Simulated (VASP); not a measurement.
# K₂S: band edges against strain on one scale

K₂S, interface, 48 atoms in the cell. PBE, strained superlattice; PAW potentials K_sv, S (PBE set).

Units of each material: 4; Strain of each half: 0.01.

## Input

INCAR.step1:
```
PREC = Accurate
ENCUT = 390
EDIFF = 1E-7
ISMEAR = 0
SIGMA = 0.05
ALGO = Normal
LREAL = False
LASPH = True
NELM = 100
LWAVE = False
LCHARG = False
IBRION = 2
NSW = 30
ISIF = 3
EDIFFG = -0.005
KPAR = 4
```

INCAR.step2:
```
PREC = Accurate
ENCUT = 330
EDIFF = 1E-6
ISMEAR = 0
SIGMA = 0.05
ALGO = Normal
LREAL = False
LASPH = True
NELM = 100
LWAVE = False
LCHARG = False
LVHAR = True
KPAR = 4
```

INCAR.step4, as INCAR.step2 but for:
```
+ NCORE = 1
```

KPOINTS.step1:
```
k-points
0
Gamma
  5 5 5
```

KPOINTS.step2:
```
k-points
0
Gamma
  3 4 4
```

KPOINTS.step4:
```
k-points
0
Gamma
  3 4 1
```

POSCAR.step1:
```
K2S
1.0
    0.0000000000      3.7069394600      3.7069394600
    3.7069394600      0.0000000000      3.7069394600
    3.7069394600      3.7069394600      0.0000000000
K S
2 1
Direct
    0.2500000000      0.2500000000      0.2500000000
    0.7500000000      0.7500000000      0.7500000000
    0.0000000000      0.0000000000      0.0000000000
```

POSCAR.step2:
```
K2S
1.0
    7.4672187608      0.0000000000      0.0000000000
    0.0000000000      5.2801210224      0.0000000000
    0.0000000000      0.0000000000      5.2273198122
K S
4 2
Direct
    0.7500000000      0.5000000000      0.0000000000
    0.2500000000      0.5000000000      0.0000000000
    0.2500000000      0.0000000000      0.5000000000
    0.7500000000      0.0000000000      0.5000000000
    0.0000000000      0.0000000000      0.0000000000
    0.5000000000      0.5000000000      0.5000000000
```

POSCAR.step3:
```
K2S
1.0
    7.4672187608      0.0000000000      0.0000000000
    0.0000000000      5.2801210224      0.0000000000
    0.0000000000      0.0000000000      5.3329222326
K S
4 2
Direct
    0.7500000000      0.5000000000      0.0000000000
    0.2500000000      0.5000000000      0.0000000000
    0.2500000000      0.0000000000      0.5000000000
    0.7500000000      0.0000000000      0.5000000000
    0.0000000000      0.0000000000      0.0000000000
    0.5000000000      0.5000000000      0.5000000000
```

POSCAR.step4:
```
K2S
1.0
    7.4672187608      0.0000000000      0.0000000000
    0.0000000000      5.2801210224      0.0000000000
    0.0000000000      0.0000000000     42.2409681792
K S
32 16
Direct
    0.7500000000      0.5000000000      0.0000000000
    0.2500000000      0.5000000000      0.0000000000
    0.2500000000      0.0000000000      0.0618750000
    0.7500000000      0.0000000000      0.0618750000
    0.7500000000      0.5000000000      0.1237500000
    0.2500000000      0.5000000000      0.1237500000
    0.2500000000      0.0000000000      0.1856250000
    0.7500000000      0.0000000000      0.1856250000
    0.7500000000      0.5000000000      0.2475000000
    0.2500000000      0.5000000000      0.2475000000
    0.2500000000      0.0000000000      0.3093750000
    0.7500000000      0.0000000000      0.3093750000
    0.7500000000      0.5000000000      0.3712500000
    0.2500000000      0.5000000000      0.3712500000
    0.2500000000      0.0000000000      0.4331250000
    0.7500000000      0.0000000000      0.4331250000
    0.7500000000      0.5000000000      0.4950000000
    0.2500000000      0.5000000000      0.4950000000
    0.2500000000      0.0000000000      0.5581250000
    0.7500000000      0.0000000000      0.5581250000
    0.7500000000      0.5000000000      0.6212500000
    0.2500000000      0.5000000000      0.6212500000
    0.2500000000      0.0000000000      0.6843750000
    0.7500000000      0.0000000000      0.6843750000
    0.7500000000      0.5000000000      0.7475000000
    0.2500000000      0.5000000000      0.7475000000
    0.2500000000      0.0000000000      0.8106250000
    0.7500000000      0.0000000000      0.8106250000
    0.7500000000      0.5000000000      0.8737500000
    0.2500000000      0.5000000000      0.8737500000
    0.2500000000      0.0000000000      0.9368750000
    0.7500000000      0.0000000000      0.9368750000
    0.0000000000      0.0000000000      0.0000000000
    0.5000000000      0.5000000000      0.0618750000
    0.0000000000      0.0000000000      0.1237500000
    0.5000000000      0.5000000000      0.1856250000
    0.0000000000      0.0000000000      0.2475000000
    0.5000000000      0.5000000000      0.3093750000
    0.0000000000      0.0000000000      0.3712500000
    0.5000000000      0.5000000000      0.4331250000
    0.0000000000      0.0000000000      0.4950000000
    0.5000000000      0.5000000000      0.5581250000
    0.0000000000      0.0000000000      0.6212500000
    0.5000000000      0.5000000000      0.6843750000
    0.0000000000      0.0000000000      0.7475000000
    0.5000000000      0.5000000000      0.8106250000
    0.0000000000      0.0000000000      0.8737500000
    0.5000000000      0.5000000000      0.9368750000
```

Commands (each step's output is kept before the next begins):
```
cat potpaw_PBE.64/K_sv/POTCAR potpaw_PBE.64/S/POTCAR > POTCAR
cp INCAR.step1 INCAR
cp KPOINTS.step1 KPOINTS
cp POSCAR.step1 POSCAR
mpirun -np 4 vasp_std > vasp.out
rm WAVECAR CHG
cp INCAR.step2 INCAR
cp KPOINTS.step2 KPOINTS
cp POSCAR.step2 POSCAR
mpirun -np 4 vasp_std > vasp.out
rm WAVECAR CHG
cp POSCAR.step3 POSCAR
mpirun -np 4 vasp_std > vasp.out
rm WAVECAR CHG
cp INCAR.step4 INCAR
cp KPOINTS.step4 KPOINTS
cp POSCAR.step4 POSCAR
mpirun -np 4 vasp_std > vasp.out
```

## Result

- Valence top per relative strain along the stack (eV): 0.74
- Conduction bottom per relative strain (eV): -1.38
- Valence top by core potentials (eV): 0.74

Limits: the edges are the highest filled and the lowest empty level on the mesh run, without spin-orbit coupling; the atoms keep their relative places in the strained layers; where strain splits an edge, another branch can lead in the pressed half than in the stretched one.

VASP 6.6.1 took 800 s on 4 cores (Intel Xeon 6975P-C (Granite Rapids)), a shared host.
